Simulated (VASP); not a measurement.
Given:

```yaml
crystal:
  lattice:
    - [0.00000, 2.27774, 2.27774]
    - [2.27774, 0.00000, 2.27774]
    - [2.27774, 2.27774, 0.00000]
  atoms:
    - { symbol: Zr, position: [0.00000, 0.00000, 0.00000] }
    - { symbol: N, position: [0.50000, 0.50000, 0.50000] }
```

Computed with PBEsol GGA, VASP's PBE PAW potentials (set 64) (plane waves; VASP). Settings: 520 eV cut-off, 14×14×14 Γ-centred mesh, first-order Methfessel-Paxton smearing of 0.10 eV, potentials Zr_sv N.

**Question.** Give the energy at these volumes per atom, relative to the lowest: 11.10, 11.45, 11.81, 12.16, 12.51 Å³.

**Answer.** 40.9, 10.0, 0.0, 8.0, 31.2 meV/atom. A third-order Birch-Murnaghan fit gives B0 = 268 GPa and B0′ = 4.3.

The compound is ZrN in the rock salt structure. It was relaxed first.
